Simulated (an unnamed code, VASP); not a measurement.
## AlP: VASP beside the unnamed code

Aim: how closely do two programs agree when they are given the same cell, functional and k mesh? The cell is taken from a series of runs on this material, whose earlier steps may have relaxed, scaled, displaced or heated it; both programs get it as it stands.

Calculated with the unnamed code; plane waves, with VASP 6.6.1 beside it; HSE06.

## (1) The starting structure

It takes space group F-43m (No. 216, cubic). Conventional cell: a = 5.470 Å, b = 5.470 Å, c = 5.470 Å, α = 90.00°, β = 90.00°, γ = 90.00°. Nearest to P lie 4 Al at 2.37 Å. Al has 4 P at 2.37 Å nearest. Farther neighbours are not listed.

Coordinates:

```cif
data_structure
_symmetry_space_group_name_H-M 'P 1'
_symmetry_Int_Tables_number 1
_cell_length_a 3.8680
_cell_length_b 3.8680
_cell_length_c 5.4694
_cell_angle_alpha 90.000
_cell_angle_beta 90.000
_cell_angle_gamma 90.000
_cell_volume 81.83
loop_
_atom_site_label
_atom_site_type_symbol
_atom_site_fract_x
_atom_site_fract_y
_atom_site_fract_z
_atom_site_occupancy
P1 P 0.50000 0.00000 0.75000 1
P2 P 0.00000 0.50000 0.25000 1
Al3 Al 0.00000 0.00000 0.00000 1
Al4 Al 0.50000 0.50000 0.50000 1
```

## (2) VASP: single point, HSE06

With cell and atoms fixed, the geometry can't cause a difference; cores, projectors, grids and the points listed under the comparison can.

Lines of VASP's logs that name or quote its potential files are left out.

The run reads the wave functions of an earlier VASP run, which isn't shown here.

File INCAR:

```
SYSTEM = AlP
PREC = Accurate
ENCUT = 400
EDIFF = 1E-06
NELM = 100
ISMEAR = -1
SIGMA = 0.02
LREAL = .FALSE.
ALGO = Normal
LHFCALC = .TRUE.
AEXX = 0.25
GGA = PE
HFSCREEN = 0.208
LASPH = .TRUE.
NBANDS = 14
PRECFOCK = Fast
LORBIT = 11
LWAVE = .FALSE.
LCHARG = .FALSE.
KPAR = 8
ISIF = 2
```

File POSCAR:

```
AlP
1.0
    3.8680150000      0.0000000000      0.0000000000
    0.0000000000      3.8680150000      0.0000000000
    0.0000000000      0.0000000000      5.4693918312
P Al
2 2
Direct
    0.5000000000      0.0000000000      0.7500000000
    0.0000000000      0.5000000000      0.2500000000
    0.0000000000      0.0000000000      0.0000000000
    0.5000000000      0.5000000000      0.5000000000
```

File KPOINTS:

```
Automatic mesh
0
Gamma
5 5 4
0 0 0
```

Potentials, in the order of the species: P and Al (PBE family, release 64).

Started as:

```bash
$ mpirun -np 8 vasp_std
```

Numbers of over 12 decimals in the logs are rounded to 6 here.

What it wrote:

```text
[banner, memory and clock lines left out]
running    8 mpi-ranks, on    1 nodes
 distrk:  each k-point on    1 cores,    8 groups
 distr:  one band on    1 cores,    1 groups

 POSCAR found type information on POSCAR P Al
 POSCAR found :  2 types and       4 ions
|                                                                             |
|           W    W    AA    RRRRR   N    N  II  N    N   GGGG   !!!           |
|           W    W   A  A   R    R  NN   N  II  NN   N  G    G  !!!           |
|           W    W  A    A  R    R  N N  N  II  N N  N  G       !!!           |
|           W WW W  AAAAAA  RRRRR   N  N N  II  N  N N  G  GGG   !            |
|           WW  WW  A    A  R   R   N   NN  II  N   NN  G    G                |
|           W    W  A    A  R    R  N    N  II  N    N   GGGG   !!!           |
|                                                                             |
|     For optimal performance we recommend to set                             |
|       NCORE = 2 up to number-of-cores-per-socket                            |
|     NCORE specifies how many cores store one orbital (NPAR=cpu/NCORE).      |
|     This setting can greatly improve the performance of VASP for DFT.       |
|     The default, NCORE=1 might be grossly inefficient on modern             |
|     multi-core architectures or massively parallel machines. Do your        |
|     Unfortunately you need to use the default for GW and RPA                |
|     calculations (for HF NCORE is supported but not extensively tested      |
|     yet).                                                                   |
|                                                                             |

 LDA part: xc-table for (Slater+PW92), standard interpolation
 found WAVECAR, reading the header
 POSCAR, INCAR and KPOINTS ok, starting setup
 FFT: planning ... GRIDC
 FFT: planning ... GRID_SOFT
 FFT: planning ... GRID
 reading WAVECAR
 the WAVECAR file was read successfully
 initial charge from wavefunction
 entering main loop
       N       E                     dE             d eps       ncg     rms          rms(c)
DAV:   1    -0.239904938986E+02   -0.23990E+02   -0.92377E-01   676   0.534E+00    0.124E+01
DAV:   2    -0.239964604908E+02   -0.59666E-02   -0.18396E-02   594   0.808E-01    0.805E+00
DAV:   3    -0.239954031045E+02    0.10574E-02   -0.51791E-04   626   0.160E-01    0.485E+00
DAV:   4    -0.239949736762E+02    0.42943E-03   -0.87384E-05   588   0.597E-02    0.288E+00
DAV:   5    -0.239948235154E+02    0.15016E-03   -0.34773E-05   594   0.344E-02    0.168E+00
DAV:   6    -0.239947719228E+02    0.51593E-04   -0.12401E-05   636   0.208E-02    0.956E-01
DAV:   7    -0.239947549259E+02    0.16997E-04   -0.39404E-06   570   0.123E-02    0.547E-01
DAV:   8    -0.239947488975E+02    0.60284E-05   -0.11875E-06   372   0.743E-03    0.320E-01
DAV:   9    -0.239947471170E+02    0.17806E-05   -0.87678E-07   330   0.660E-03    0.180E-01
DAV:  10    -0.239947465528E+02    0.56413E-06   -0.35183E-07   324   0.436E-03
   1 F= -.23994747E+02 E0= -.23994747E+02  d E =-.262779E-11
```

OUTCAR, selected parts (step 2):

```text
ion  position               nearest neighbor table
   1  0.500  0.000  0.750-   3 2.37   4 2.37   4 2.37   3 2.37
   2  0.000  0.500  0.250-   3 2.37   4 2.37   3 2.37   4 2.37
   3  0.000  0.000  0.000-   1 2.37   2 2.37   2 2.37   1 2.37
   4  0.500  0.500  0.500-   1 2.37   2 2.37   1 2.37   2 2.37

  LATTYP: Found a simple tetragonal cell.
 ALAT       =     3.8680150000
 C/A-ratio  =     1.4140048141

 Subroutine GETGRP returns: Found  8 space group operations
 (whereof  8 operations were pure point group operations)

The static configuration has the point symmetry D_2d.

 Found     18 irreducible k-points:

   k-points           NKPTS =     18   k-points in BZ     NKDIM =    100   number of bands    NBANDS=     14

   dimension x,y,z NGX =    28 NGY =   28 NGZ =   36
   dimension x,y,z NGXF=    56 NGYF=   56 NGZF=   72

   ENCUT  =  400.0 eV  29.40 Ry    5.42 a.u.   6.31  6.31  8.92*2*pi/ulx,y,z

   NELECT =      16.0000    total number of electrons

 k-points in reciprocal lattice and weights: Automatic mesh
   0.00000000  0.00000000  0.00000000       0.010
   0.20000000  0.00000000  0.00000000       0.040
   0.40000000  0.00000000  0.00000000       0.040
   0.20000000  0.20000000  0.00000000       0.040
   0.40000000  0.20000000  0.00000000       0.080
   0.40000000  0.40000000  0.00000000       0.040
   0.00000000  0.00000000  0.25000000       0.020
   0.20000000  0.00000000  0.25000000       0.080
   0.40000000  0.00000000  0.25000000       0.080
[...]
0.40000000  0.20000000  0.50000000       0.080
   0.40000000  0.40000000  0.50000000       0.040

  exchange ACFDT corr.  =         0.00000000  see jH, gK, PRB 81, 115126

 average (electrostatic) potential at core
       1 -79.1030       2 -79.1030       3 -71.1866       4 -71.1866

 E-fermi :   4.5183

 k-point     1 :       0.0000    0.0000    0.0000
  band No.  band energies     occupation
    ...
      4       1.7429      2.00000
      5       1.7429      2.00000
      6       4.0536      2.00000
      7       4.0536      2.00000
      8       4.0589      2.00000
      9       6.3352      0.00000
     10       7.2892      0.00000
     11       8.2311      0.00000
     12       9.5362      0.00000
     13       9.5362      0.00000
    ...

 k-point     2 :       0.2000    0.0000    0.0000
  band No.  band energies     occupation
    ...
      4       0.6058      2.00000
      5       2.0104      2.00000
      6       2.3131      2.00000
      7       3.3390      2.00000
      8       3.9618      2.00000
      9       7.0304      0.00000
     10       9.0868      0.00000
     11       9.2049      0.00000
     12       9.5528      0.00000
     13       9.8452      0.00000
    ...

 k-point     3 :       0.4000    0.0000    0.0000
  band No.  band energies     occupation
    ...
      4       0.0773      2.00000
      5       0.4134      2.00000
      6       1.7634      2.00000
      7       2.7148      2.00000
      8       3.5146      2.00000
      9       8.0653      0.00000
     10       9.2080      0.00000
     11      10.3714      0.00000
     12      10.6950      0.00000
     13      11.3051      0.00000
    ...

  Total        0.0797015      0.0797015     -0.0346630      0.0000000      0.0000000      0.0000000
  in kB        1.5604918      1.5604918     -0.6786742      0.0000000      0.0000000      0.0000000
  external PRESSURE =       0.8141031 kB  Pullay stress =       0.0000000 kB

  energy-cutoff  :      400.00
  volume of cell :       81.83
      direct lattice vectors                 reciprocal lattice vectors
     3.868015000  0.000000000  0.000000000     0.258530538  0.000000000  0.000000000
     0.000000000  3.868015000  0.000000000     0.000000000  0.258530538  0.000000000
     0.000000000  0.000000000  5.469391831     0.000000000  0.000000000  0.182835685

 POSITION                                       TOTAL-FORCE (eV/Angst)
 -----------------------------------------------------------------------------------
      1.93401      0.00000      4.10204         0.000000      0.000000      0.000000
      0.00000      1.93401      1.36735         0.000000      0.000000      0.000000
      0.00000      0.00000      0.00000         0.000000      0.000000      0.000000
      1.93401      1.93401      2.73470         0.000000     -0.000000      0.000000
 -----------------------------------------------------------------------------------
    total drift:                               -0.000584     -0.000531      0.000369

  FREE ENERGIE OF THE ION-ELECTRON SYSTEM (eV)
  ---------------------------------------------------
  free  energy   TOTEN  =       -23.9947465528 eV

  energy  without entropy=      -23.9947465528  energy(sigma->0) =      -23.99474655

 total charge
# of ion       s       p       d       tot
------------------------------------------
    1        1.005   1.611   0.000   2.616
    2        1.005   1.611   0.000   2.616
    3        0.449   0.399   0.000   0.848
    4        0.449   0.399   0.000   0.848
--------------------------------------------------
tot          2.909   4.020   0.000   6.930

[... 3 further parts left out ...]
```

The run ends at a pressure of 0.08 GPa.

(Continued in part 2 of 2.)

[Lines on the potential files, build, host, timing and source positions are cut from VASP's logs without a mark.]

[Logs are printed without paths, hosts, clocks, repeated set-up lines and the standing remarks that a program may print on its own settings, such as how far it seeks lower states.]

[Hosts, paths, dates, database ids (printed as entryN), source tags and the programs' standing remarks are cut or masked in the printed files.]

[VASP runs that did not converge can be left out without a line of their own.]
